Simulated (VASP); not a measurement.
VASP ran on this input.

### INCAR
```
SYSTEM  =  CdPt3
PREC  =  Accurate; ENCUT  =  300; LREAL  =  .FALSE.
LASPH  =  .TRUE.
EDIFF  =  1E-6; NELM  =  100; ALGO  =  Normal
LMAXMIX  =  6
ISMEAR  =  -1; SIGMA  =  0.05
GGA  =  PS; GGA_COMPAT  =  .FALSE.
MAGMOM  =  12*0.0; LSORBIT  =  .TRUE.; LNONCOLLINEAR  =  .TRUE.
ISIF  =  2
LWAVE  =  .FALSE.; LCHARG  =  .FALSE.; LORBIT  =  11
```

File POSCAR:
```
CdPt3
4.87650
  0.5917615093  -0.8061129909   0.0000000000
  0.5917615093   0.8061129909   0.0000000000
  0.0000000000   0.0000000000   0.5812960115
Cd Pt
1 3
direct
  0.0000000000   0.0000000000   0.0000000000
  0.5000000000   0.5000000000   0.0000000000
  0.0000000000   0.5000000000   0.5000000000
  0.5000000000   0.0000000000   0.5000000000
```

KPOINTS:
```
Automatic
0
G
 5 5 8
```

POTCAR, in this order: Cd Pt (PBE.64 set). Program: vasp_ncl.

Translate this PBEsol+SOC calculation to Quantum ESPRESSO's pw.x.

One equivalent input (not run):
```
&CONTROL
  calculation = 'scf'
  pseudo_dir = './pseudo'
  outdir = './out'
  tprnfor = .true.
  tstress = .true.
/
&SYSTEM
  ibrav = 0
  nat = 4
  ntyp = 2
  ecutwfc = 102
  occupations = 'smearing'
  smearing = 'fermi-dirac'
  degauss = 0.003675
  input_dft = 'pbesol'
  noncolin = .true.
  lspinorb = .true.
/
&ELECTRONS
  conv_thr = 7.3e-08
  electron_maxstep = 100
/
ATOMIC_SPECIES
  Cd 112.414 Cd.upf
  Pt 195.084 Pt.upf
CELL_PARAMETERS angstrom
     2.8857250   -3.9310100    0.0000000
     2.8857250    3.9310100    0.0000000
     0.0000000    0.0000000    2.8346900
ATOMIC_POSITIONS crystal
  Cd   0.0000000  0.0000000  0.0000000
  Pt   0.5000000  0.5000000  0.0000000
  Pt   0.0000000  0.5000000  0.5000000
  Pt   0.5000000  0.0000000  0.5000000
K_POINTS automatic
  5 5 8 0 0 0
```
Limits of the translation: the potentials are each code's own (VASP's PAW set, PseudoDojo norm-conserving files, fully relativistic, in pw.x), so ENCUT and ecutwfc are chosen apart and not converted; conv_thr bounds pw.x's estimated SCF error, while EDIFF bounds the energy change between steps.

The structure comes from a computed database's CdPt3 entry (Cmmm); how it stands against other phases isn't given here. The cell was not relaxed at this level. The run is one of a series of settings (GGA_COMPAT = .FALSE., LNONCOLLINEAR = .TRUE., LSORBIT = .TRUE., MAGMOM = 0.0 0.0 0.0 0.0 0.0 0.0 0.0 0.0 0.0 0.0 0.0 0.0, program vasp_ncl against the base run), some of them coarse on purpose.
